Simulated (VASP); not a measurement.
A 71-atom supercell of SnO2 (rutile) holds O vacancy in charge state -1. It is relaxed twice, with the total moment held at 1 and at 3 μB. Computed with PBE GGA, VASP's PBE PAW potentials (set 64) (plane waves; VASP 6.6.1). Run with PREC = Normal, LREAL = Auto, ISYM = 0, NELECT = 379.0, EDIFF = 1E-5, 400 eV cut-off, 1×1×1 Γ-centred mesh, Gaussian smearing of 0.050 eV, potentials Sn O.

The cell is charged, with a uniform compensating background. The supercell is sampled at Γ alone, which is coarse: total energies, pressure and levels can be off, energies of defects by several tenths of an eV.

**Question.** Which spin state lies lower, and by how much?

**Answer.** The state with 1 μB lies lower, by 2.43 eV in this cell. Its unpaired electron is spread over the cell, as in a conduction band, and not bound at the vacancy. The splitting therefore depends on the size of the supercell and on the k-mesh, and isn't that of an isolated defect.

The cell is a supercell with a defect, built from SnO2 (rutile).
